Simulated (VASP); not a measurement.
# Mo: interstitial H from one void to a neighbouring one

How hard is this move in Mo: interstitial H from one void to a neighbouring one? Both ends are relaxed first, then a band of images between them.

Calculated with VASP 6.6.1; PBEsol; plane waves and PAW (Mo), in the first sound run; inputs show where later runs differ.

### 1. The host crystal

Symmetry: Im-3m, No. 229, cubic system. The conventional cell has a = 3.150 Å, b = 3.150 Å, c = 3.150 Å, α = 90.00°, β = 90.00°, γ = 90.00°. Mo has 8 Mo at 2.73 Å nearest.

Structure file:

```xyz
1
Lattice="-1.5750 1.5750 1.5750 1.5750 -1.5750 1.5750 1.5750 1.5750 -1.5750" Properties=species:S:1:pos:R:3 pbc="T T T"
Mo    0.0000    0.0000    0.0000
```

### 2. Relax the host

First cell and atoms are relaxed at a raised cutoff, so that later runs start from this functional's own cell.

INCAR reads:

```
SYSTEM = Mo
PREC = Accurate
ENCUT = 350
EDIFF = 1E-06
NELM = 120
ISMEAR = 1
SIGMA = 0.15
LREAL = .FALSE.
ALGO = Normal
GGA = PS
NBANDS = 9
LASPH = .TRUE.
LORBIT = 11
LWAVE = .FALSE.
LCHARG = .FALSE.
KPAR = 6
IBRION = 2
NSW = 40
ISIF = 3
EDIFFG = -0.02
POTIM = 0.4
```

POSCAR reads:

```
Mo
1.0
   -1.5750000000      1.5750000000      1.5750000000
    1.5750000000     -1.5750000000      1.5750000000
    1.5750000000      1.5750000000     -1.5750000000
Mo
1
Direct
    0.0000000000      0.0000000000      0.0000000000
```

KPOINTS reads:

```
Automatic mesh
0
Gamma
15 15 15
0 0 0
```

Potentials, in the order of the species: Mo (PBE family, release 64).

Started as:

```console
mpirun -np 6 vasp_std
```

The log of the run:

```text
[banner, memory and clock lines left out]
running    6 mpi-ranks, on    1 nodes
 distrk:  each k-point on    1 cores,    6 groups
 distr:  one band on    1 cores,    1 groups

 POSCAR found type information on POSCAR Mo
 POSCAR found :  1 types and       1 ions
|                                                                             |
|           W    W    AA    RRRRR   N    N  II  N    N   GGGG   !!!           |
|           W    W   A  A   R    R  NN   N  II  NN   N  G    G  !!!           |
|           W    W  A    A  R    R  N N  N  II  N N  N  G       !!!           |
|           W WW W  AAAAAA  RRRRR   N  N N  II  N  N N  G  GGG   !            |
|           WW  WW  A    A  R   R   N   NN  II  N   NN  G    G                |
|           W    W  A    A  R    R  N    N  II  N    N   GGGG   !!!           |
|                                                                             |
|     For optimal performance we recommend to set                             |
|       NCORE = 2 up to number-of-cores-per-socket                            |
|     NCORE specifies how many cores store one orbital (NPAR=cpu/NCORE).      |
|     This setting can greatly improve the performance of VASP for DFT.       |
|     The default, NCORE=1 might be grossly inefficient on modern             |
|     multi-core architectures or massively parallel machines. Do your        |
|     Unfortunately you need to use the default for GW and RPA                |
|     calculations (for HF NCORE is supported but not extensively tested      |
|     yet).                                                                   |
|                                                                             |

|                                                                             |
|               ----> ADVICE to this user running VASP <----                  |
|                                                                             |
|     You enforced a specific xc type in the INCAR file but a different       |
|     [... a line on the potential file left out ...]
|     I HOPE YOU KNOW WHAT YOU ARE DOING!                                     |
|                                                                             |

 LDA part: xc-table for (Slater+PW92), standard interpolation
 POSCAR, INCAR and KPOINTS ok, starting setup
 FFT: planning ... GRIDC
 FFT: planning ... GRID_SOFT
 FFT: planning ... GRID
 WAVECAR not read
 entering main loop
       N       E                     dE             d eps       ncg     rms          rms(c)
DAV:   1     0.208762809290E+01    0.20876E+01   -0.23257E+03  2233   0.401E+02
DAV:   2    -0.124089062203E+02   -0.14497E+02   -0.13899E+02  2445   0.949E+01
DAV:   3    -0.126201814946E+02   -0.21128E+00   -0.21092E+00  2429   0.104E+01
DAV:   4    -0.126204401305E+02   -0.25864E-03   -0.25863E-03  2384   0.349E-01
DAV:   5    -0.126204403427E+02   -0.21223E-06   -0.21131E-06  2421   0.981E-03    0.151E+01
DAV:   6    -0.119658228725E+02    0.65462E+00   -0.77355E-01  2238   0.558E+00    0.540E+00
DAV:   7    -0.117973370670E+02    0.16849E+00   -0.44668E-01  2257   0.404E+00    0.758E-01
DAV:   8    -0.117918003253E+02    0.55367E-02   -0.55955E-03  2219   0.505E-01    0.228E-01
DAV:   9    -0.117915806744E+02    0.21965E-03   -0.24062E-04  2381   0.121E-01    0.474E-02
DAV:  10    -0.117915844485E+02   -0.37741E-05   -0.22680E-06  2358   0.106E-02    0.207E-02
DAV:  11    -0.117915831814E+02    0.12671E-05   -0.83150E-07  1192   0.677E-03    0.835E-04
DAV:  12    -0.117915831579E+02    0.23513E-07   -0.18495E-08  1103   0.142E-03
   1 F= -.11791583E+02 E0= -.11791525E+02  d E =-.117916E+02
 curvature:   0.00 expect dE= 0.000E+00 dE for cont linesearch  0.000E+00
 trial: gam= 0.00000 g(F)=  0.446E-63 g(S)=  0.673E-01 ort = 0.000E+00 (trialstep = 0.100E+01)
 search vector abs. value=  0.673E-01
 bond charge predicted
       N       E                     dE             d eps       ncg     rms          rms(c)
DAV:   1    -0.118153396487E+02   -0.23756E-01   -0.32316E+00  2167   0.135E+01    0.499E+00
DAV:   2    -0.117606682051E+02    0.54671E-01   -0.70910E-02  2289   0.210E+00    0.176E+00
DAV:   3    -0.117463254942E+02    0.14343E-01   -0.38066E-02  2290   0.120E+00    0.130E-01
DAV:   4    -0.117463389436E+02   -0.13449E-04   -0.55861E-04  2320   0.181E-01    0.356E-02
DAV:   5    -0.117463946292E+02   -0.55686E-04   -0.24155E-04  2331   0.606E-02    0.778E-03
DAV:   6    -0.117463954994E+02   -0.87020E-06   -0.46554E-06  2351   0.201E-02
   2 F= -.11746395E+02 E0= -.11746181E+02  d E =0.451877E-01
 trial-energy change:    0.045188  1 .order    0.048148   -0.067281    0.163577
 step:   0.3078(harm=  0.2914)  dis= 0.00000  next Energy=   -11.802025 (dE=-0.104E-01)
 bond charge predicted
       N       E                     dE             d eps       ncg     rms          rms(c)
DAV:   1    -0.118348009500E+02   -0.88406E-01   -0.15199E+00  2167   0.914E+00    0.335E+00
DAV:   2    -0.118083260252E+02    0.26475E-01   -0.41314E-02  2282   0.158E+00    0.124E+00
DAV:   3    -0.118023864754E+02    0.59395E-02   -0.16796E-02  2251   0.769E-01    0.442E-02
DAV:   4    -0.118023511037E+02    0.35372E-04   -0.23383E-04  2325   0.118E-01    0.323E-02
DAV:   5    -0.118023511566E+02   -0.52938E-07   -0.13152E-04  2261   0.516E-02    0.663E-03
DAV:   6    -0.118023509756E+02    0.18101E-06   -0.12130E-06  2159   0.800E-03
   3 F= -.11802351E+02 E0= -.11802252E+02  d E =-.107678E-01
 curvature:  -0.15 expect dE=-0.457E-05 dE for cont linesearch -0.457E-05
 trial: gam=-0.02112 g(F)=  0.733E-64 g(S)=  0.314E-04 ort = 0.145E-02 (trialstep = 0.862E+00)
 search vector abs. value=  0.147E-07
 reached required accuracy - stopping structural energy minimisation
```

It took 3.6 s on 6 MPI ranks of AMD EPYC 9R45, shared host; peak memory 0.66 GiB; 17 s of CPU time.

The logs omit lines about the potential files and the build; timing stands in the text.

OUTCAR, selected parts (step 2):

```text
ion  position               nearest neighbor table
   1  0.000  0.000  0.000-

  LATTYP: Found a body centered cubic cell.
 ALAT       =     3.1500000000

 Subroutine GETGRP returns: Found 48 space group operations
 (whereof 48 operations were pure point group operations)

The static configuration has the point symmetry O_h .

 Found    120 irreducible k-points:

   k-points           NKPTS =    120   k-points in BZ     NKDIM =    120   number of bands    NBANDS=      9

   dimension x,y,z NGX =    18 NGY =   18 NGZ =   18
   dimension x,y,z NGXF=    36 NGYF=   36 NGZF=   36

   ENCUT  =  350.0 eV  25.72 Ry    5.07 a.u.   4.16  4.16  4.16*2*pi/ulx,y,z

   NELECT =       6.0000    total number of electrons

 k-points in reciprocal lattice and weights: Automatic mesh
   0.00000000  0.00000000  0.00000000       0.000
   0.06666667  0.00000000  0.00000000       0.004
   0.13333333  0.00000000  0.00000000       0.004
   0.20000000  0.00000000  0.00000000       0.004
   0.26666667  0.00000000  0.00000000       0.004
   0.33333333  0.00000000  0.00000000       0.004
   0.40000000  0.00000000  0.00000000       0.004
   0.46666667  0.00000000  0.00000000       0.004
   0.06666667  0.06666667  0.00000000       0.007
[...]
-0.46666667 -0.46666667  0.40000000       0.002
  -0.46666667  0.46666667  0.46666667       0.002

 average (electrostatic) potential at core
       1 -36.2984

 E-fermi :   6.9430

 k-point     1 :       0.0000    0.0000    0.0000
  band No.  band energies     occupation
      1      -0.3609      2.00000
      2       5.5573      2.00000
      3       5.5573      2.00000
      4       5.5573      2.00000
      5       8.6625     -0.00000
      6       8.6625     -0.00000
      7      23.5106      0.00000
      8      23.5106      0.00000
      9      23.5106      0.00000

 k-point     2 :       0.0667    0.0000    0.0000
  band No.  band energies     occupation
      1      -0.1650      2.00000
      2       5.4442      2.00000
      3       5.5409      2.00000
      4       5.7527      2.00000
      5       8.5018     -0.00000
      6       8.6689     -0.00000
      7      23.6506      0.00000
      8      23.8463      0.00000
      9      23.8689      0.00000

 k-point     3 :       0.1333    0.0000    0.0000
  band No.  band energies     occupation
      1       0.3816      2.00000
      2       5.1387      2.00000
      3       5.4584      2.00000
      4       6.3267      2.00000
      5       8.1940     -0.00000
      6       8.6967     -0.00000
      7      23.9116      0.00000
      8      24.6187      0.00000
      9      24.8116      0.00000

  Total       -0.0164567     -0.0164567     -0.0164567      0.0000000      0.0000000      0.0000000
  in kB       -1.7338236     -1.7338236     -1.7338236      0.0000000      0.0000000      0.0000000
  external PRESSURE =      -1.7338236 kB  Pullay stress =       0.0000000 kB

  energy-cutoff  :      350.00
  volume of cell :       15.21
      direct lattice vectors                 reciprocal lattice vectors
    -1.560736003  1.560736003  1.560736003     0.000000000  0.320361675  0.320361675
     1.560736003 -1.560736003  1.560736003     0.320361675  0.000000000  0.320361675
     1.560736003  1.560736003 -1.560736003     0.320361675  0.320361675  0.000000000

 POSITION                                       TOTAL-FORCE (eV/Angst)
 -----------------------------------------------------------------------------------
      0.00000      0.00000     -0.00000        -0.000000      0.000000      0.000000
 -----------------------------------------------------------------------------------
    total drift:                                0.000000     -0.000000      0.000000

  FREE ENERGIE OF THE ION-ELECTRON SYSTEM (eV)
  ---------------------------------------------------
  free  energy   TOTEN  =       -11.8023509756 eV

  energy  without entropy=      -11.8020529856  energy(sigma->0) =      -11.80225165

 reached required accuracy - stopping structural energy minimisation

 total charge
# of ion       s       p       d       tot
------------------------------------------
    1        0.532   0.586   4.354   5.473

[... 3 further parts left out ...]
```

CONTCAR:

```
Mo
   1.00000000000000
    -1.5607360025631256    1.5607360025631256    1.5607360025631256
     1.5607360025631256   -1.5607360025631256    1.5607360025631256
     1.5607360025631256    1.5607360025631256   -1.5607360025631256
  Mo
     1
Direct
     0.0000000000000000    0.0000000000000000    0.0000000000000000
```

The PAW data sets were made with PBE, which is usual practice but a small mismatch for other functionals. The data set Mo keeps the semicore shell frozen, which is cheaper and a little less accurate. The run keeps the 48 symmetry operations of its start, so it cannot find a distortion of lower symmetry.

Relaxation path:

```tsv
step	energy less that of the first step (eV)	largest force (eV/Å)	pressure (GPa)	volume (Å³)
1	0.0000	0.0000	-7.82	15.63
2	0.0452	0.0000	20.78	14.29
3	-0.0108	0.0000	-0.17	15.21
```

```tsv
conventional cell, symmetrised	before	after	change
a (Å)	3.150	3.121	-0.9 %
b (Å)	3.150	3.121	-0.9 %
c (Å)	3.150	3.121	-0.9 %
volume (Å³/atom)	15.63	15.21	-2.7 %
```

The relaxed structure:

```
Mo
1.0
    -1.56074    1.56074    1.56074
     1.56074   -1.56074    1.56074
     1.56074    1.56074   -1.56074
Mo
1
Direct
  0.00000 0.00000 0.00000
```

Numbers from this step:

- electronic cycles: 24
- electrons: 6
- free energy (TOTEN): -11.80 eV
- energy at zero smearing: -11.80 eV
- Fermi energy: 6.943 eV
- metallic: yes

The run ended after 3 ionic steps, 0.011 eV below its first step, once forces and stress met EDIFFG = -0.02.

(Part 1 of 5 ends here.)

[Lines on the potential files, build, host, timing and source positions are cut from VASP's logs without a mark.]

[Logs are printed without paths, hosts, clocks, repeated set-up lines and the standing remarks that a program may print on its own settings, such as how far it seeks lower states.]

[Hosts, paths, dates, database ids (printed as entryN), source tags and the programs' standing remarks are cut or masked in the printed files.]

[Runs that stopped without an error message from VASP are left out.]
